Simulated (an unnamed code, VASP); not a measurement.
# BAs (honeycomb BAs 3 layers, AA'): VASP beside the unnamed code

Wanted: the spread between two codes on one cell, functional and k mesh. The cell is taken from a series of runs on this material, whose earlier steps may have relaxed, scaled, displaced or heated it; both programs get it as it stands.

Main program and level: unnamed code; plane waves, with VASP 6.6.1 beside it; PBE with D3(BJ).

## Step 1: Starting point

The cell holds 6 atoms: 3 As and 3 B. Its edges and angles: a = 3.371 Å, b = 3.371 Å, c = 26.002 Å, α = 90.0°, β = 90.0°, γ = 120.0°. Vacuum lies along c.

As a file:

```cif
data_structure
_symmetry_space_group_name_H-M 'P 1'
_symmetry_Int_Tables_number 1
_cell_length_a 3.3706
_cell_length_b 3.3706
_cell_length_c 26.0024
_cell_angle_alpha 90.000
_cell_angle_beta 90.000
_cell_angle_gamma 120.000
_cell_volume 255.84
loop_
_atom_site_label
_atom_site_type_symbol
_atom_site_fract_x
_atom_site_fract_y
_atom_site_fract_z
_atom_site_occupancy
As1 As 0.66667 0.33333 0.34639 1
As2 As 0.33333 0.66667 0.50000 1
As3 As 0.66667 0.33333 0.65361 1
B4 B 0.33333 0.66667 0.34612 1
B5 B 0.66667 0.33333 0.50000 1
B6 B 0.33333 0.66667 0.65388 1
```

## Step 2: unnamed code: single point, PBE with D3(BJ)

The unnamed code runs on its PAW soft_1 files.

With cell and atoms fixed, the geometry can't cause a difference; cores, projectors, grids and the points listed under the comparison can.

The input, input.yaml:

```yaml
crystal:
  lattice:
    - [3.3706109411, 0.0, 0.0]
    - [-1.6853054705, 2.9190347012, 0.0]
    - [0.0, 0.0, 26.0024146087]
  atoms:
    - { symbol: As, position: [0.6666666667, 0.3333333333, 0.3463850124] }
    - { symbol: B, position: [0.3333333333, 0.6666666667, 0.346121702] }
    - { symbol: As, position: [0.3333333333, 0.6666666667, 0.5] }
    - { symbol: B, position: [0.6666666667, 0.3333333333, 0.5] }
    - { symbol: As, position: [0.6666666667, 0.3333333333, 0.6536149876] }
    - { symbol: B, position: [0.3333333333, 0.6666666667, 0.653878298] }
kpoints:
  mp_grid: { grid: [18, 18, 1] }
  band_path:
    path: [[0, 0, 0], [0.5, 0, 0], [0.33333333, 0.33333333, 0], [0, 0, 0]]
    npoints: 16
hamiltonian:
  xc: pbe
  dispersion: d3bj
  pseudopotentials: { kind: paw, paw: { folder: soft_1 } }
scf:
  occupations: { method: fermi_dirac, width: 0.02585 }
  convergence: { dr2_threshold: 1.0e-10 }
efield:
  axis: 3
  dipole_correction: true
  ramp_position: 0.97
  ramp_width: 0.06
  amplitude: 0
output:
  dos: { projected: true, e_range: [-6, 5] }
  write_potential: true
  write_density: true
  volumetric_format: npy
  elf: true
```

The run is started by

```bash
> dft run input.yaml --threads 2 --pin off --max-ram 3072MiB --backend cpu --events-out ev --progress --plain --runs-dir out
```

Numbers of over 12 decimals in the logs are rounded to 6 here.

The log of the run:

```text
Engine: dft, x86_64-unknown-linux-gnu
Pseudopotentials: kind: paw
Pseudopotential: As, paw, valence charge 15, recommended cutoff 420 eV (normal), soft_1/As.paw
Pseudopotential: B, paw, valence charge 3, recommended cutoff 420 eV (normal), soft_1/B.paw
Functional definition: PBE
  parameter kappa = 0.804
  parameter beta = 0.066725
  exchange = pbe_x(kappa = kappa, mu = beta*pi^2/3)
  correlation = pbe_c(beta = beta)
Crystal: 6 atoms, lattice volume = 255.836 Å³
Basis set: ecut = 420 eV, 5031 PW (Γ)
Bands: 33, of which v1, the nominal top of the filled ones, is band 27 counted from 1 (26 counted from 0)
Symmetry: 6 space group operations
k-points: 37 of 324 (time reversal used)
Non-local potential: As, projectors of the file, l = 0: 2, l = 1: 2, l = 2: 3, l = 3: 1
Non-local potential: B, projectors of the file, l = 0: 2, l = 1: 2, l = 2: 1
PAW form: soft (Blöchl's): semilocal exchange-correlation on the pseudo side does not see the compensation charge
PAW one-centre angular grid: As, 590 points (default); XC on 64 Gauss nodes
PAW one-centre angular grid: B, 110 points (default); XC on 64 Gauss nodes
Initial density: superposition of atomic densities (neutral atoms: chi_scale 0, normalization atom)
Initial wavefunctions: pseudopotential atomic-orbital guess
Functional: x = pbe(κ = 0.804, μ = 0.219515), c = pbe(β = 0.066725)
SCF iter   1: F=—  HF=-15037.066147 eV  |F-HF|=—  |Δ(HF+E_count)|=         —  Δρ=4.46e-2  dr2=7.10e0  ethr=3.10e-3  p=0.000 e·Å  D=4.55e-14 V/Å  ΔV_dip=-0.00 eV  dr2_dipole=8.24e-11  V_vac-E_F(+/−)=6.23/6.23 eV  ⟨swp⟩=8.6  Hψ=5774  notcnv=0
efield: sawtooth ramp at fractional position 0.9700 (set: `efield.ramp_position`, or a place that a band, a saddle search or an elastic batch's reference lends), width 0.0600; the density the first Hamiltonian is built on has a dipole p = 0.000 e·Å; the dipole correction subtracts the counter field D = 4.55e-14 V/Å, which shifts the + side's vacuum level by -0.00 eV against the − side's; the planar-averaged density in the ramp window peaks in size at 1.4e-7 e/Å³
preconditioner: auto → LDOS  [insulator: Δε(μ)=0.201 eV  Ē_g=9.753 eV  σ=0.026 eV  W_gap=0.96  n_scr=16 (ndim 8)  ℏωp=11.4 eV  f_vac=0.533  D(μ)=0.09/eV (n_scr^D=2)  ε∞_Penn≈2.4  β→1.0]
SCF iter   2: F=—  HF=-15037.751638 eV  |F-HF|=—  |Δ(HF+E_count)|=   6.85e-1  Δρ=4.44e-2  dr2=7.97e0  ethr=3.10e-3  p=-0.000 e·Å  D=-5.48e-5 V/Å  ΔV_dip=0.00 eV  dr2_dipole=4.56e-8  V_vac-E_F(+/−)=3.70/3.70 eV  ⟨swp⟩=5.5  Hψ=2930  notcnv=0  defer=50
preconditioner: auto → none  [insulator: Δε(μ)=1.835 eV  Ē_g=9.708 eV  σ=0.026 eV  W_gap=1.00  n_scr=16 (ndim 8)  ℏωp=11.4 eV  f_vac=0.553  D(μ)=0.00/eV (n_scr^D=0)  ε∞_Penn≈2.4  β→0.5]
SCF iter   3: F=—  HF=-15035.129293 eV  |F-HF|=—  |Δ(HF+E_count)|=    2.62e0  Δρ=7.16e-3  dr2=9.26e-2  ethr=3.10e-3  p=0.000 e·Å  D=3.54e-5 V/Å  ΔV_dip=-0.00 eV  dr2_dipole=1.03e-8  V_vac-E_F(+/−)=4.66/4.66 eV  ⟨swp⟩=4.1  Hψ=2382  notcnv=0  defer=58
SCF iter   4: F=—  HF=-15035.130801 eV  |F-HF|=—  |Δ(HF+E_count)|=   1.51e-3  Δρ=2.62e-3  dr2=3.27e-2  ethr=1.71e-4  p=-0.000 e·Å  D=-9.99e-5 V/Å  ΔV_dip=0.00 eV  dr2_dipole=2.02e-7  V_vac-E_F(+/−)=4.49/4.48 eV  ⟨swp⟩=5.8  Hψ=2860  notcnv=0  defer=45
SCF iter   5: F=—  HF=-15035.123208 eV  |F-HF|=—  |Δ(HF+E_count)|=   7.59e-3  Δρ=9.97e-4  dr2=1.08e-2  ethr=6.06e-5  p=0.000 e·Å  D=1.44e-4 V/Å  ΔV_dip=-0.00 eV  dr2_dipole=4.51e-7  V_vac-E_F(+/−)=4.69/4.69 eV  ⟨swp⟩=5.8  Hψ=2832  notcnv=0  defer=47
SCF iter   6: F=—  HF=-15035.120774 eV  |F-HF|=—  |Δ(HF+E_count)|=   2.43e-3  Δρ=3.47e-4  dr2=3.55e-4  ethr=2.01e-5  p=-0.000 e·Å  D=-5.89e-5 V/Å  ΔV_dip=0.00 eV  dr2_dipole=8.50e-8  V_vac-E_F(+/−)=4.55/4.55 eV  ⟨swp⟩=4.6  Hψ=1971  notcnv=0  defer=48
SCF iter   7: F=—  HF=-15035.120778 eV  |F-HF|=—  |Δ(HF+E_count)|=   4.12e-6  Δρ=1.71e-4  dr2=1.01e-4  ethr=6.58e-7  p=0.000 e·Å  D=1.14e-4 V/Å  ΔV_dip=-0.00 eV  dr2_dipole=3.15e-7  V_vac-E_F(+/−)=4.56/4.56 eV  ⟨swp⟩=2.0  Hψ=1797  notcnv=0  defer=47
SCF iter   8: F=—  HF=-15035.120771 eV  |F-HF|=—  |Δ(HF+E_count)|=   6.53e-6  Δρ=5.62e-5  dr2=1.20e-5  ethr=1.86e-7  p=-0.000 e·Å  D=-2.00e-4 V/Å  ΔV_dip=0.01 eV  dr2_dipole=9.55e-7  V_vac-E_F(+/−)=4.57/4.56 eV  ⟨swp⟩=2.1  Hψ=1554  notcnv=0  defer=48
SCF iter   9: F=—  HF=-15035.120773 eV  |F-HF|=—  |Δ(HF+E_count)|=   1.87e-6  Δρ=1.95e-5  dr2=6.13e-6  ethr=2.22e-8  p=0.001 e·Å  D=3.63e-4 V/Å  ΔV_dip=-0.01 eV  dr2_dipole=3.18e-6  V_vac-E_F(+/−)=4.56/4.57 eV  ⟨swp⟩=2.1  Hψ=1640  notcnv=0  defer=47
SCF iter  10: F=—  HF=-15035.120770 eV  |F-HF|=—  |Δ(HF+E_count)|=   3.11e-6  Δρ=9.17e-6  dr2=1.90e-7  ethr=1.14e-8  p=0.000 e·Å  D=3.93e-5 V/Å  ΔV_dip=-0.00 eV  dr2_dipole=3.73e-8  V_vac-E_F(+/−)=4.57/4.57 eV  ⟨swp⟩=2.0  Hψ=1450  notcnv=0  defer=47
SCF iter  11: F=—  HF=-15035.120747 eV  |F-HF|=—  |Δ(HF+E_count)|=   2.28e-5  Δρ=2.93e-6  dr2=2.07e-8  ethr=3.53e-10  p=0.000 e·Å  D=1.08e-5 V/Å  ΔV_dip=-0.00 eV  dr2_dipole=2.47e-9  V_vac-E_F(+/−)=4.57/4.57 eV  ⟨swp⟩=2.1  Hψ=1609  notcnv=0  defer=48
SCF iter  12: F=—  HF=-15035.120747 eV  |F-HF|=—  |Δ(HF+E_count)|=   1.81e-8  Δρ=5.57e-7  dr2=1.38e-9  ethr=3.83e-11  p=-0.000 e·Å  D=-9.37e-7 V/Å  ΔV_dip=0.00 eV  dr2_dipole=4.74e-12  V_vac-E_F(+/−)=4.57/4.57 eV  ⟨swp⟩=2.0  Hψ=1737  notcnv=0  defer=47
SCF iter  13: F=—  HF=-15035.120747 eV  |F-HF|=—  |Δ(HF+E_count)|=  4.91e-10  Δρ=2.50e-7  dr2=3.96e-10  ethr=2.55e-12  p=0.000 e·Å  D=1.08e-6 V/Å  ΔV_dip=-0.00 eV  dr2_dipole=1.15e-11  V_vac-E_F(+/−)=4.57/4.57 eV  ⟨swp⟩=2.1  Hψ=1536  notcnv=0  defer=47
SCF iter  14: F=-15035.120747 eV  HF=-15035.120747 eV  |F-HF|=7.46e-11  |Δ(HF+E_count)|=  1.55e-10  Δρ=1.10e-7  dr2=3.72e-11  ethr=1.00e-12  p=0.000 e·Å  D=1.31e-7 V/Å  ΔV_dip=-0.00 eV  dr2_dipole=1.47e-13  V_vac-E_F(+/−)=4.57/4.57 eV  ⟨swp⟩=10.5  Hψ=4553  notcnv=0
SCF 1 converged in 14 iterations: F = -15035.120747 eV  dr2 = 3.72e-11
  greatest PAW one-centre occupation: 0.999 electrons in one spin orbital (limit 2), on the As atom at site 0 (counted from 0), in its partial waves of l = 2
NSCF: frozen V_eff on 49 k-points
efield: sawtooth ramp at fractional position 0.9700 (kept from the solve that this one continues, or follows in the run), width 0.0600; the density the first Hamiltonian is built on has a dipole p = 0.000 e·Å; the dipole correction subtracts the counter field D = 1.31e-7 V/Å, which shifts the + side's vacuum level by -0.00 eV against the − side's; the planar-averaged density in the ramp window peaks in size at 1.4e-7 e/Å³
WARN: The output density's exchange-correlation potential varies sharply where the density is thin. Do not read a vacuum level from v_tot or v_xc, or from such a field of the output density. On a cell that repeats whose density bears no net charge and no dipole along the vacuum's axis use v_es (v_loc + v_h of the components); under efield.dipole_correction with no amplitude use v_es + v_field, which holds any externa [...]
SCF converged after 14 iterations
Free energy (F): -15035.120747 eV
Harris-Foulkes:  -15035.120747 eV  (|F-HF|=7.46e-11)
Internal energy: -15035.120747 eV  (E = F + TS)
E sigma→0 (E₀):  -15035.120747 eV
Entropy (-TS):   -0.000000 eV (-0.000 meV/atom)
Fermi energy:    0.322121 eV
Dipole field:    D = -0.000000 V/Å  (p = -0.000000 e·Å, saw-weighted, corrected)
Work function:   Φ+ = 4.5654 eV   Φ− = 4.5654 eV
Levels:          The Fermi level and band energies are counted from a zero that moves with the ramp; work functions are not
--- Per-component energies (eV) ---
  E_band       = -1213.238566
  E_kinetic    = 434.193735
  E_local      = -44159.579854  (includes V_loc(G=0)·N_el)
  E_nonlocal   = -1152.201462
  E_hartree    = 22171.727924
  E_xc         = -305.750972
  E_vxc        = -331.818440  (∫ρ·V_xc dr)
  E_paw        = -6276.571460  (= ΣΔE_a)
  E_vpaw       = -347.287900  (= ΣTr[D̂ρ^β])
  E_aug_tail   = 0.000003  (compensation charges beyond the density's cutoff)
  E_efield     = 0.000000  (sawtooth field / dipole correction)
  E_vefield    = 0.000000  (∫n·V_field dr)
  E_ewald      = 14254.209377
  E_disp       = -1.148039  (pairwise vdW)
  E_smearing   = -0.000000  (= −TS)
  E_closure    = 0.000000  (closes the sum)
  Σ components = -15035.120747   (vs F -15035.120747, Δ=0.00e0)
--- Band table (eV; the first three rows and the last of 37) ---
  k-point 0: bands = [... 23 lower, -1.5635, -1.5635, -1.5420, -1.5420, 3.5849, 3.7018, 3.8092, 3.9895, ... 2 higher]
  k-point 1: bands = [... 23 lower, -1.8377, -1.6988, -1.6620, -1.6398, 3.6390, 3.8245, 3.9106, 4.0658, ... 2 higher]
  k-point 2: bands = [... 23 lower, -2.5811, -1.9603, -1.9220, -1.8983, 3.7808, 3.8296, 3.9092, 4.0256, ... 2 higher]
  k-point 36: bands = [... 23 lower, -6.0203, -0.3291, -0.3211, -0.0559, 0.6687, 0.9649, 1.0009, 5.4053, ... 2 higher]
```

Run time: 17 s. Hardware: 2 threads of AMD EPYC 9R14 (Zen 4), shared host; peak memory 0.7 GiB.

## Step 3: VASP: single point, PBE with D3(BJ)

The same cell, functional, mesh and smearing now go to VASP, with its own data sets.

Lines of VASP's logs that name or quote its potential files are left out.

The input, INCAR:

```
SYSTEM = BAs
PREC = Accurate
ENCUT = 420
EDIFF = 1E-06
NELM = 120
ISMEAR = -1
SIGMA = 0.02585
LREAL = .FALSE.
ALGO = Normal
GGA = PE
IVDW = 12
NBANDS = 18
LORBIT = 11
LWAVE = .FALSE.
LCHARG = .FALSE.
ISIF = 2
LDIPOL = .TRUE.
IDIPOL = 3
DIPOL = 0.5 0.5 0.5
LVHAR = .TRUE.
LASPH = .TRUE.
GGA_COMPAT = .FALSE.
EFERMI = MIDGAP
NELMDL = -8
KPAR = 2
```

The input, POSCAR:

```
BAs
1.0
    3.3706109411      0.0000000000      0.0000000000
   -1.6853054705      2.9190347012      0.0000000000
    0.0000000000      0.0000000000     26.0024146087
As B
3 3
Direct
    0.6666666667      0.3333333333      0.3463850124
    0.3333333334      0.6666666666      0.5000000000
    0.6666666667      0.3333333333      0.6536149876
    0.3333333334      0.6666666666      0.3461217020
    0.6666666667      0.3333333333      0.5000000000
    0.3333333334      0.6666666666      0.6538782980
```

The input, KPOINTS:

```
Automatic mesh
0
Gamma
18 18 1
0 0 0
```

PAW data sets: As and B (PBE family, release 64).

The run is started by

```bash
> mpirun -np 2 vasp_std
```

The log of the run:

```text
[banner, memory and clock lines left out]
running    2 mpi-ranks, on    1 nodes
 distrk:  each k-point on    1 cores,    2 groups
 distr:  one band on    1 cores,    1 groups

 POSCAR found type information on POSCAR AsB
 POSCAR found :  2 types and       6 ions
 LDA part: xc-table for (Slater+PW92), standard interpolation
 POSCAR, INCAR and KPOINTS ok, starting setup
 FFT: planning ... GRIDC
 FFT: planning ... GRID_SOFT
 FFT: planning ... GRID
 WAVECAR not read
 entering main loop
       N       E                     dE             d eps       ncg     rms          rms(c)
DAV:   1     0.131459997874E+03    0.13146E+03   -0.76256E+03  1332   0.840E+02
DAV:   2    -0.209990989521E+02   -0.15246E+03   -0.14925E+03  1948   0.169E+02
DAV:   3    -0.336550397980E+02   -0.12656E+02   -0.12587E+02  1656   0.595E+01
DAV:   4    -0.339174702027E+02   -0.26243E+00   -0.26202E+00  1886   0.928E+00
DAV:   5    -0.339228546730E+02   -0.53845E-02   -0.53823E-02  1790   0.123E+00
DAV:   6    -0.339230848315E+02   -0.23016E-03   -0.23013E-03  1970   0.238E-01
DAV:   7    -0.339230945864E+02   -0.97548E-05   -0.97547E-05  1822   0.424E-02
DAV:   8    -0.339230950900E+02   -0.50363E-06   -0.50370E-06  1752   0.906E-03    0.870E+00
DAV:   9    -0.320891273897E+02    0.18340E+01   -0.77395E+00  1486   0.102E+01    0.436E+00
DAV:  10    -0.318991466085E+02    0.18998E+00   -0.37302E-01  1792   0.319E+00    0.192E+00
DAV:  11    -0.318449942888E+02    0.54152E-01   -0.13984E-01  1600   0.174E+00    0.357E-01
DAV:  12    -0.318452030777E+02   -0.20879E-03   -0.50298E-03  1956   0.373E-01    0.159E-01
DAV:  13    -0.318449144893E+02    0.28859E-03   -0.26252E-03  1700   0.234E-01    0.571E-02
DAV:  14    -0.318447782602E+02    0.13623E-03   -0.35483E-04  1858   0.850E-02    0.368E-02
[...]
DAV:  18    -0.318455778257E+02   -0.51425E-04   -0.10461E-05  1750   0.134E-02    0.390E-03
DAV:  19    -0.318456185249E+02   -0.40699E-04   -0.40334E-06  1400   0.731E-03    0.482E-03
DAV:  20    -0.318456291075E+02   -0.10583E-04   -0.28338E-07  1178   0.225E-03    0.235E-03
DAV:  21    -0.318456582732E+02   -0.29166E-04   -0.34656E-06  1374   0.594E-03    0.271E-03
DAV:  22    -0.318456627138E+02   -0.44405E-05   -0.15063E-07  1172   0.187E-03    0.105E-03
DAV:  23    -0.318456671098E+02   -0.43960E-05   -0.13817E-07  1040   0.148E-03    0.704E-04
DAV:  24    -0.318456681353E+02   -0.10255E-05   -0.42603E-08  1024   0.802E-04    0.227E-04
DAV:  25    -0.318456686210E+02   -0.48574E-06   -0.97501E-09   952   0.428E-04
   1 F= -.32993569E+02 E0= -.32993569E+02  d E =-.108478E-06
```

From OUTCAR (step 3):

```text
ion  position               nearest neighbor table
   1  0.667  0.333  0.346-   4 1.95   4 1.95   4 1.95
   2  0.333  0.667  0.500-   5 1.95   5 1.95   5 1.95
   3  0.667  0.333  0.654-   6 1.95   6 1.95   6 1.95
   4  0.333  0.667  0.346-   1 1.95   1 1.95   1 1.95
   5  0.667  0.333  0.500-   2 1.95   2 1.95   2 1.95
   6  0.333  0.667  0.654-   3 1.95   3 1.95   3 1.95

  LATTYP: Found a hexagonal cell.
 ALAT       =     3.3706109411
 C/A-ratio  =     7.7144514935

 Subroutine GETGRP returns: Found 12 space group operations
 (whereof 12 operations were pure point group operations)

The static configuration has the point symmetry D_3h.

 Found     37 irreducible k-points:

   k-points           NKPTS =     37   k-points in BZ     NKDIM =     37   number of bands    NBANDS=     18

   dimension x,y,z NGX =    24 NGY =   24 NGZ =  180
   dimension x,y,z NGXF=    48 NGYF=   48 NGZF=  360

   ENCUT  =  420.0 eV  30.87 Ry    5.56 a.u.   5.63  5.63 43.45*2*pi/ulx,y,z

   NELECT =      24.0000    total number of electrons

 k-points in reciprocal lattice and weights: Automatic mesh
   0.00000000  0.00000000  0.00000000       0.003
   0.05555556 -0.00000000  0.00000000       0.019
   0.11111111 -0.00000000  0.00000000       0.019
   0.16666667 -0.00000000  0.00000000       0.019
   0.22222222  0.00000000  0.00000000       0.019
   0.27777778 -0.00000000  0.00000000       0.019
   0.33333333 -0.00000000  0.00000000       0.019
   0.38888889  0.00000000  0.00000000       0.019
   0.44444444  0.00000000  0.00000000       0.019
[...]
0.33333333  0.27777778  0.00000000       0.037
   0.33333333  0.33333333  0.00000000       0.006

 dipolmoment           0.000000      0.000000      0.000000 electrons x Angstroem

 average (electrostatic) potential at core
       1 -56.0528       2 -56.0512       3 -56.0528       4 -34.5936       5 -34.6163
       6 -34.5936

 E-fermi :  -1.1393

 k-point     1 :       0.0000    0.0000    0.0000
  band No.  band energies     occupation
    ...
      8      -3.0533      2.00000
      9      -3.0171      2.00000
     10      -3.0171      2.00000
     11      -2.9955      2.00000
     12      -2.9955      2.00000
     13       2.1169      0.00000
     14       2.2570      0.00000
     15       2.3607      0.00000
     16       2.5481      0.00000
     17       2.6330      0.00000
    ...

 k-point     2 :       0.0556   -0.0000    0.0000
  band No.  band energies     occupation
    ...
      8      -3.3166      2.00000
      9      -3.2912      2.00000
     10      -3.1528      2.00000
     11      -3.1159      2.00000
     12      -3.0935      2.00000
     13       2.1708      0.00000
     14       2.3767      0.00000
     15       2.4579      0.00000
     16       2.6192      0.00000
     17       2.6868      0.00000
    ...

 k-point     3 :       0.1111   -0.0000    0.0000
  band No.  band energies     occupation
    ...
      8      -4.0669      2.00000
      9      -4.0350      2.00000
     10      -3.4149      2.00000
     11      -3.3764      2.00000
     12      -3.3525      2.00000
     13       2.3127      0.00000
     14       2.3739      0.00000
     15       2.4524      0.00000
     16       2.5707      0.00000
     17       2.8145      0.00000
    ...

 Edisp (eV)   -1.14790

  Total       0.60322     0.60322    -0.04499     0.00000     0.00000     0.00000
  in kB       3.77770     3.77770    -0.28177     0.00000     0.00000     0.00000
  external pressure =        2.42 kB  Pullay stress =        0.00 kB

  energy-cutoff  :      420.00
  volume of cell :      255.84
      direct lattice vectors                 reciprocal lattice vectors
     3.370610941  0.000000000  0.000000000     0.296682120  0.171289502  0.000000000
    -1.685305470  2.919034701  0.000000000     0.000000000  0.342579004  0.000000000
     0.000000000  0.000000000 26.002414609     0.000000000  0.000000000  0.038457967

 POSITION                                       TOTAL-FORCE (eV/Angst)
 -----------------------------------------------------------------------------------
      1.68531      0.97301      9.00685        -0.000000      0.000000      0.002684
      0.00000      1.94602     13.00121        -0.000000      0.000000      0.000000
      1.68531      0.97301     16.99557        -0.000000      0.000000     -0.002684
      0.00000      1.94602      9.00000         0.000000     -0.000000      0.000367
      1.68531      0.97301     13.00121        -0.000000      0.000000      0.000000
      0.00000      1.94602     17.00241         0.000000      0.000000     -0.000367
 -----------------------------------------------------------------------------------
    total drift:                                0.000000     -0.000000      0.000000

  FREE ENERGIE OF THE ION-ELECTRON SYSTEM (eV)
  ---------------------------------------------------
  free  energy   TOTEN  =       -32.9935686757 eV

  energy  without entropy=      -32.9935685673  energy(sigma->0) =      -32.99356862

 vacuum level on the upper side and lower side of the slab         3.423         3.423

 total charge
# of ion       s       p       d       tot
------------------------------------------
    1        1.167   1.719   0.072   2.959
    2        1.167   1.722   0.073   2.961
    3        1.167   1.719   0.072   2.959
    4        0.685   1.166   0.000   1.850
    5        0.685   1.165   0.000   1.850
    6        0.685   1.166   0.000   1.850
--------------------------------------------------
tot          5.555   8.657   0.217  14.429

[... 3 further parts left out ...]
```

## Step 4: Differences

Known differences besides the potentials themselves: the data sets hold 54 valence electrons in the unnamed code (on its PAW soft_1 files) and 24 in VASP. Total energies have different zeros and are not compared.

Both answers:

| quantity | unnamed code | VASP | difference |
| --- | --- | --- | --- |
| gap on the k mesh (eV) | 0.693 | 0.684 | +0.010 |

A gap on the mesh is an upper bound, since the band edges may lie between its points. Where the cell holds vacuum, a pressure given here is an average over it and none of the material.

## Step 5: What came out

* difference in gap on the k mesh (single point, PBE with D3(BJ)): 0.0098 eV

What this shows: The difference in gap on the k mesh is 0.0098 eV (single point, PBE with D3(BJ)), within the 0.08 eV picked in this series as the mark of a large difference. The data sets hold unlike numbers of valence electrons (54 in the unnamed code and 24 in VASP), so part of the differences may come from the potentials. Such differences can come from data sets, numerical settings and the points named under the comparisons, not from the functional's error against experiment.

[Lines on the potential files, build, host, timing and source positions are cut from VASP's logs without a mark.]

[Logs are printed without paths, hosts, clocks, repeated set-up lines and the standing remarks that a program may print on its own settings, such as how far it seeks lower states.]

[Hosts, paths, dates, database ids (printed as entryN), source tags and the programs' standing remarks are cut or masked in the printed files.]

[VASP runs that did not converge can be left out without a line of their own.]
